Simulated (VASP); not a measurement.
Calculation: PBE GGA, VASP's PBE PAW potentials (set 64) (plane waves; VASP 6.6.1).

Input for VASP

**INCAR**
```
# general
SYSTEM  = Yb
PREC    = Accurate
ENCUT   = 400   # plane-wave cut-off (eV)
LREAL   = .FALSE.   # projection in real space or not
LASPH   = .TRUE.   # aspherical one-centre terms

# electronic loop
EDIFF   = 1E-6
NELM    = 100   # most electronic steps
ALGO    = Normal   # blocked Davidson
LMAXMIX = 6   # l cut-off of mixed one-centre charges

# smearing
ISMEAR  = -5   # tetrahedra, Bloechl

# functional
GGA     = PE   # PBE

# ions
ISIF    = 2

# output
LWAVE   = .FALSE.
LCHARG  = .FALSE.
```

File KPOINTS:
```
kpoints
0
G
10 10 10
```

POSCAR:
```
Yb
3.8749450
  0.0000000000   0.7071068105   0.7071068105
  0.7071068105   0.0000000000   0.7071068105
  0.7071068105   0.7071068105   0.0000000000
Yb
1
direct
  0.0000000000   0.0000000000   0.0000000000
```

POTCAR, in this order: Yb_2 (PBE.64 set). Program: vasp_std.

Output of the run:

**OSZICAR**
```
       N       E                     dE             d eps       ncg     rms          rms(c)
DAV:   1     0.190071340418E+01    0.19007E+01   -0.38924E+03   808   0.710E+02
DAV:   2    -0.142750754688E+01   -0.33282E+01   -0.33298E+01   944   0.440E+01
DAV:   3    -0.144812601415E+01   -0.20618E-01   -0.19834E-01  1096   0.385E+00
DAV:   4    -0.144819803557E+01   -0.72021E-04   -0.65699E-04  1024   0.159E-01
DAV:   5    -0.144819811429E+01   -0.78729E-07   -0.78250E-07  1032   0.471E-03    0.742E+00
DAV:   6    -0.145670140485E+01   -0.85033E-02   -0.11484E-03   912   0.317E-01    0.445E+00
DAV:   7    -0.146156630687E+01   -0.48649E-02   -0.25050E-03   952   0.493E-01    0.524E-02
DAV:   8    -0.146158852393E+01   -0.22217E-04   -0.58954E-05   848   0.744E-02    0.152E-02
DAV:   9    -0.146159567209E+01   -0.71482E-05   -0.64498E-06  1048   0.252E-02    0.351E-03
DAV:  10    -0.146159527457E+01    0.39752E-06   -0.24978E-06   776   0.125E-02
   1 F= -.14615953E+01 E0= -.14615953E+01  d E =0.000000E+00
```

File OUTCAR:
```
------------------------ aborting loop because EDIFF is reached ----------------------------------------
  FORCE on cell =-STRESS in cart. coord.  units (eV):
  Direction    XX          YY          ZZ          XY          YZ          ZX
  --------------------------------------------------------------------------------------
  Total       -0.1331890     -0.1331890     -0.1331890      0.0000000     -0.0000000      0.0000000
  in kB       -5.1867727     -5.1867727     -5.1867727      0.0000000     -0.0000000      0.0000000
  external PRESSURE =      -5.1867727 kB  Pullay stress =       0.0000000 kB
  volume of cell :       41.14
      direct lattice vectors                 reciprocal lattice vectors
     0.000000000  2.740000000  2.740000000    -0.182481752  0.182481752  0.182481752
     2.740000000  0.000000000  2.740000000     0.182481752 -0.182481752  0.182481752
     2.740000000  2.740000000  0.000000000     0.182481752  0.182481752 -0.182481752
 POSITION                                       TOTAL-FORCE (eV/Angst)
 -----------------------------------------------------------------------------------
      0.00000      0.00000      0.00000         0.000000      0.000000      0.000000
 -----------------------------------------------------------------------------------
    total drift:                               -0.000000     -0.000000     -0.000000
  FREE ENERGIE OF THE ION-ELECTRON SYSTEM (eV)
  ---------------------------------------------------
  free  energy   TOTEN  =        -1.4615952746 eV

  energy  without entropy=       -1.4615952746  energy(sigma->0) =       -1.46159527
```
(Selected blocks of OUTCAR.)

The 4f electrons are frozen in the core of the potential, so the 4f levels are missing from the bands. Yb is divalent here, with a filled 4f shell that carries no moment. For a metal the tetrahedron method with Blöchl corrections gives inexact stress and forces.

The compound is Yb in the fcc structure. The cell was not relaxed at this level. The run is one of a series of settings (ISMEAR = -5, SIGMA removed against the base run), some of them coarse on purpose.
